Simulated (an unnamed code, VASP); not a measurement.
# TaSe2 (1T-TaSe2 bilayer, AA) in two plane-wave programs, part 2 of 2

Wanted: the spread between two codes on one cell, functional and k mesh. The structure shown is the start of the unnamed-code relaxation below; VASP solves that cell, so the two are compared at the walk's first step.

VASP 6.6.1 and the unnamed code.

So far: The starting structure; the unnamed code: relaxation, PBE with D4.

### 3. VASP: single point, PBE with D4, start cell

Level of this step: PBE with D4, zero-moment start; plane waves and PAW (Se, Ta_pv) (VASP).

The same cell, functional, mesh and smearing now go to VASP, with its own data sets.

Lines of VASP's logs that name or quote its potential files are left out.

File INCAR:

```
SYSTEM = TaSe2
PREC = Accurate
ENCUT = 400
EDIFF = 1E-06
NELM = 200
ISMEAR = -1
SIGMA = 0.05
LREAL = .FALSE.
ALGO = Normal
GGA = PE
IVDW = 13
NBANDS = 32
ISPIN = 2
MAGMOM = 0 0 0 0 -0 -0
LASPH = .TRUE.
LMAXMIX = 4
LORBIT = 11
LWAVE = .FALSE.
LCHARG = .FALSE.
ISIF = 2
LDIPOL = .TRUE.
IDIPOL = 3
DIPOL = 0.5 0.5 0.5
LVHAR = .TRUE.
GGA_COMPAT = .FALSE.
NELMDL = -8
KPAR = 2
```

File POSCAR:

```
TaSe2
1.0
    3.4700000000      0.0000000000      0.0000000000
   -1.7350000000      3.0051080000      0.0000000000
    0.0000000000      0.0000000000     52.2353740000
Se Ta
4 2
Direct
    0.6666666667      0.3333333333      0.3981975892
    0.3333333333      0.6666666667      0.4703266220
    0.6666666667      0.3333333333      0.5296733780
    0.3333333333      0.6666666667      0.6018024108
    0.0000000000      0.0000000000      0.4342621056
    0.0000000000      0.0000000000      0.5657378944
```

File KPOINTS:

```
Automatic mesh
0
Gamma
12 12 1
0 0 0
```

The projector-augmented-wave data sets are Se and Ta_pv (PBE family, release 64).

Started as:

```bash
> mpirun -np 2 vasp_std
```

Numbers of over 12 decimals in the logs are rounded to 6 here.

The log of the run:

```text
[banner, memory and clock lines left out]
running    2 mpi-ranks, on    1 nodes
 distrk:  each k-point on    1 cores,    2 groups
 distr:  one band on    1 cores,    1 groups

 POSCAR found type information on POSCAR SeTa
 POSCAR found :  2 types and       6 ions
 LDA part: xc-table for (Slater+PW92), standard interpolation
|                                                                             |
|           W    W    AA    RRRRR   N    N  II  N    N   GGGG   !!!           |
|           W    W   A  A   R    R  NN   N  II  NN   N  G    G  !!!           |
|           W    W  A    A  R    R  N N  N  II  N N  N  G       !!!           |
|           W WW W  AAAAAA  RRRRR   N  N N  II  N  N N  G  GGG   !            |
|           WW  WW  A    A  R   R   N   NN  II  N   NN  G    G                |
|           W    W  A    A  R    R  N    N  II  N    N   GGGG   !!!           |
|                                                                             |
|     One of the lattice vectors is very long (>50 A), but AMIN is rather     |
|     large. This can spoil convergence since charge sloshing might occur     |
|     along the long lattice vector. If problems with convergence are         |
|     observed, try to decrease AMIN to a smaller value (e.g. 0.01).          |
|     Note: This warning only applies if the self-consistency cycle is        |
|     used.                                                                   |
|                                                                             |

 POSCAR, INCAR and KPOINTS ok, starting setup
 FFT: planning ... GRIDC
 FFT: planning ... GRID_SOFT
 FFT: planning ... GRID
 WAVECAR not read
 entering main loop
       N       E                     dE             d eps       ncg     rms          rms(c)
DAV:   1     0.274661393251E+03    0.27466E+03   -0.17323E+04  3040   0.866E+02
DAV:   2    -0.918490905305E+01   -0.28385E+03   -0.27524E+03  3480   0.195E+02
DAV:   3    -0.432909350574E+02   -0.34106E+02   -0.33741E+02  3064   0.646E+01
DAV:   4    -0.443170094248E+02   -0.10261E+01   -0.10167E+01  3232   0.129E+01
DAV:   5    -0.443402510206E+02   -0.23242E-01   -0.23183E-01  3320   0.177E+00
DAV:   6    -0.443408549339E+02   -0.60391E-03   -0.60309E-03  3240   0.280E-01
DAV:   7    -0.443408834417E+02   -0.28508E-04   -0.28497E-04  3432   0.520E-02
DAV:   8    -0.443408845716E+02   -0.11299E-05   -0.11297E-05  3048   0.909E-03    0.167E+01
DAV:   9    -0.420598288068E+02    0.22811E+01   -0.11227E+01  2848   0.167E+01    0.807E+00
DAV:  10    -0.417574138611E+02    0.30241E+00   -0.47990E+00  2824   0.101E+01    0.454E+00
DAV:  11    -0.413303936162E+02    0.42702E+00   -0.87979E-01  3008   0.553E+00    0.737E-01
DAV:  12    -0.413369380413E+02   -0.65444E-02   -0.10698E-01  3072   0.139E+00    0.488E-01
DAV:  13    -0.413344078720E+02    0.25302E-02   -0.13506E-02  2968   0.683E-01    0.221E-01
DAV:  14    -0.413335869377E+02    0.82093E-03   -0.28544E-03  2960   0.329E-01    0.129E-01
[...]
DAV:  22    -0.413337500424E+02   -0.37898E-04   -0.99684E-07  2360   0.331E-03    0.168E-03
DAV:  23    -0.413337843870E+02   -0.34345E-04   -0.63514E-07  2096   0.242E-03    0.692E-04
DAV:  24    -0.413337968806E+02   -0.12494E-04   -0.67531E-07  2272   0.177E-03    0.813E-04
DAV:  25    -0.413338025667E+02   -0.56861E-05   -0.73338E-08  1920   0.885E-04    0.357E-04
DAV:  26    -0.413338085016E+02   -0.59349E-05   -0.20455E-07  2008   0.962E-04    0.334E-04
DAV:  27    -0.413338102174E+02   -0.17158E-05   -0.33435E-08  1920   0.505E-04    0.895E-05
DAV:  28    -0.413338116439E+02   -0.14265E-05   -0.45786E-08  1864   0.331E-04    0.938E-05
DAV:  29    -0.413338121516E+02   -0.50771E-06   -0.11015E-08  1800   0.227E-04
   1 F= -.43097563E+02 E0= -.43082385E+02  d E =-.303552E-01  mag=     0.0000
```

From OUTCAR (step 3):

```text
ion  position               nearest neighbor table
   1  0.667  0.333  0.398-   5 2.75   5 2.75   5 2.75
   2  0.333  0.667  0.470-   5 2.75   5 2.75   5 2.75
   3  0.667  0.333  0.530-   6 2.75   6 2.75   6 2.75
   4  0.333  0.667  0.602-   6 2.75   6 2.75   6 2.75
   5  0.000  0.000  0.434-   1 2.75   2 2.75   1 2.75   2 2.75   1 2.75   2 2.75
   6  0.000  0.000  0.566-   4 2.75   3 2.75   4 2.75   3 2.75   4 2.75   3 2.75

  LATTYP: Found a hexagonal cell.
 ALAT       =     3.4700000000
 C/A-ratio  =    15.0534219020

 Subroutine GETGRP returns: Found 12 space group operations
 (whereof 12 operations were pure point group operations)

The static configuration has the point symmetry D_3d.

 Found     19 irreducible k-points:

   k-points           NKPTS =     19   k-points in BZ     NKDIM =     19   number of bands    NBANDS=     32

   dimension x,y,z NGX =    24 NGY =   24 NGZ =  350
   dimension x,y,z NGXF=    48 NGYF=   48 NGZF=  700

   ENCUT  =  400.0 eV  29.40 Ry    5.42 a.u.   5.66  5.66 85.18*2*pi/ulx,y,z

   NELECT =      46.0000    total number of electrons

 k-points in reciprocal lattice and weights: Automatic mesh
   0.00000000  0.00000000  0.00000000       0.007
   0.08333333  0.00000000  0.00000000       0.042
   0.16666667 -0.00000000  0.00000000       0.042
   0.25000000  0.00000000  0.00000000       0.042
   0.33333333  0.00000000  0.00000000       0.042
   0.41666667  0.00000000  0.00000000       0.042
   0.50000000  0.00000000  0.00000000       0.021
   0.08333333  0.08333333  0.00000000       0.042
   0.16666667  0.08333333  0.00000000       0.083
[...]
0.33333333  0.25000000  0.00000000       0.083
   0.33333333  0.33333333  0.00000000       0.014

 dipolmoment           0.000000      0.000000     -0.000000 electrons x Angstroem

 average (electrostatic) potential at core
       1 -60.9085       2 -60.9868       3 -60.9868       4 -60.9085       5 -46.4628
       6 -46.4628

 E-fermi :  -2.5975

 spin component 1
 k-point     1 :       0.0000    0.0000    0.0000
  band No.  band energies     occupation
    ...
     15      -4.4686      1.00000
     16      -4.4686      1.00000
     17      -4.4491      1.00000
     18      -4.4491      1.00000
     19      -3.0393      0.99985
     20      -2.5211      0.17824
     21      -2.1851      0.00026
     22      -2.1851      0.00026
     23      -2.1022      0.00005
     24      -2.1022      0.00005
    ...

 k-point     2 :       0.0833    0.0000    0.0000
  band No.  band energies     occupation
    ...
     18      -4.2421      1.00000
     19      -3.2251      1.00000
     20      -3.1759      0.99999
     21      -2.7734      0.97116
     22      -2.6540      0.75568
     23      -2.5889      0.45694
     24      -2.3617      0.00886
     25      -1.7601      0.00000
     26      -1.6389      0.00000
     27      -1.5452      0.00000
    ...

 k-point     3 :       0.1667   -0.0000    0.0000
  band No.  band energies     occupation
    ...
     19      -4.3555      1.00000
     20      -4.0877      1.00000
     21      -3.1320      0.99998
     22      -3.0552      0.99989
     23      -2.8781      0.99636
     24      -2.5716      0.37346
     25      -1.8108      0.00000
     26      -1.4778      0.00000
     27      -1.1857      0.00000
     28      -1.1272      0.00000
    ...

 k-point     4 :       0.2500    0.0000    0.0000
  band No.  band energies     occupation
    ...
     20      -4.4213      1.00000
     21      -3.3972      1.00000
     22      -3.3009      1.00000
     23      -3.1317      0.99998
     24      -2.9582      0.99926
     25      -1.6538      0.00000
     26      -1.2302      0.00000
     27      -0.9030      0.00000
     28      -0.8379      0.00000
     29       0.0959      0.00000
    ...

 k-point     5 :       0.3333    0.0000    0.0000
  band No.  band energies     occupation
    ...
     20      -4.6167      1.00000
     21      -3.4835      1.00000
     22      -3.4710      1.00000
     23      -3.3570      1.00000
     24      -3.3140      1.00000
     25      -1.1301      0.00000
     26      -0.7462      0.00000
     27      -0.5613      0.00000
     28      -0.5172      0.00000
     29       0.5224      0.00000
    ...

 k-point     6 :       0.4167    0.0000    0.0000
  band No.  band energies     occupation
    ...
     20      -4.7900      1.00000
     21      -3.6932      1.00000
     22      -3.5355      1.00000
     23      -3.5207      1.00000
     24      -3.3693      1.00000
     25      -0.4349      0.00000
     26      -0.1943      0.00000
     27      -0.1796      0.00000
     28      -0.1238      0.00000
     29       0.7670      0.00000
    ...

  DFT-D4 for vdW energy calculation

  Edisp (eV):   -1.76375

  Total      -7.57051    -7.57051   -18.24380    -0.00000     0.00000     0.00000
  in kB     -22.26802   -22.26802   -53.66259    -0.00000     0.00000     0.00000
  external pressure =      -32.73 kB  Pullay stress =        0.00 kB

  energy-cutoff  :      400.00
  volume of cell :      544.70
      direct lattice vectors                 reciprocal lattice vectors
     3.470000000  0.000000000  0.000000000     0.288184438  0.166383371  0.000000000
    -1.735000000  3.005108000  0.000000000     0.000000000  0.332766742  0.000000000
     0.000000000  0.000000000 52.235374000     0.000000000  0.000000000  0.019144115

 POSITION                                       TOTAL-FORCE (eV/Angst)
 -----------------------------------------------------------------------------------
      1.73500      1.00170     20.80000        -0.000000      0.000000      2.317601
     -0.00000      2.00341     24.56769        -0.000000      0.000000     -2.311794
      1.73500      1.00170     27.66769         0.000000      0.000000      2.311794
     -0.00000      2.00341     31.43537         0.000000      0.000000     -2.317601
      0.00000      0.00000     22.68384        -0.000000     -0.000000      0.101090
      0.00000      0.00000     29.55153        -0.000000      0.000000     -0.101090
 -----------------------------------------------------------------------------------
    total drift:                               -0.000000     -0.000000     -0.000000

  FREE ENERGIE OF THE ION-ELECTRON SYSTEM (eV)
  ---------------------------------------------------
  free  energy   TOTEN  =       -43.0975630343 eV

  energy  without entropy=      -43.0672078079  energy(sigma->0) =      -43.08238542

 vacuum level on the upper side and lower side of the slab         2.286         2.286

 total charge
# of ion       s       p       d       tot
------------------------------------------
    1        1.479   2.265   0.038   3.782
    2        1.481   2.260   0.040   3.781
    3        1.481   2.260   0.040   3.781
    4        1.479   2.265   0.038   3.782
    5        0.266   6.125   2.154   8.546
    6        0.266   6.125   2.154   8.546
--------------------------------------------------
tot          6.454  21.300   4.466  32.219

 magnetization (x)
# of ion       s       p       d       tot
------------------------------------------
    1       -0.000  -0.000   0.000  -0.000
    2       -0.000   0.000   0.000   0.000
    3       -0.000   0.000   0.000   0.000
    4       -0.000  -0.000   0.000  -0.000
    5        0.000   0.000   0.000   0.000
    6        0.000   0.000   0.000   0.000
--------------------------------------------------
tot         -0.000  -0.000   0.000   0.000

[... 1 further part left out ...]
```

### 4. Comparison

Known differences besides the potentials themselves: the unnamed code cuts the interaction across the vacuum, VASP repeats the sheet with a dipole correction (LDIPOL); the data sets hold 90 valence electrons in the unnamed code (on its default PAW (the set named soft_2) files) and 46 in VASP; the cutoff is 420 eV in the unnamed code and 400 eV in VASP. Total energies have different zeros and are not compared.

Forces (eV/Å; atoms numbered as in POSCAR):

```csv
atom,"unnamed code x, y, z","VASP x, y, z"
Se1,"0.000, 0.000, 2.332","0.000, 0.000, 2.318"
Se2,"0.000, 0.000, -2.322","0.000, 0.000, -2.312"
Se3,"0.000, 0.000, 2.322","0.000, 0.000, 2.312"
Se4,"0.000, 0.000, -2.332","0.000, 0.000, -2.318"
Ta5,"0.000, 0.000, 0.102","0.000, 0.000, 0.101"
Ta6,"0.000, 0.000, -0.102","0.000, 0.000, -0.101"
```

The forces differ by 5.8 meV/Å r.m.s., which is 0.5 % of the r.m.s. force of 1.092 eV/Å (both taken over all components). Moments aren't recorded for both runs of this pair, so they may hold unlike magnetic states. Where the cell holds vacuum, a pressure given here is an average over it and none of the material.

### 5. What came out

```
r.m.s. force difference (single point, PBE with D4, start cell) : 0.53 % of the r.m.s. force
```

The r.m.s. force difference is 0.53 % of the r.m.s. force (single point, PBE with D4, start cell), within the 3 % picked in this series as the mark of a large difference. The data sets hold unlike numbers of valence electrons (90 in the unnamed code and 46 in VASP), so part of the differences may come from the potentials. Such differences can come from data sets, numerical settings and the points named under the comparisons, not from the functional's error against experiment.

[Lines on the potential files, build, host, timing and source positions are cut from VASP's logs without a mark.]

[Logs are printed without paths, hosts, clocks, repeated set-up lines and the standing remarks that a program may print on its own settings, such as how far it seeks lower states.]

[Hosts, paths, dates, database ids (printed as entryN), source tags and the programs' standing remarks are cut or masked in the printed files.]

[VASP runs that did not converge can be left out without a line of their own.]
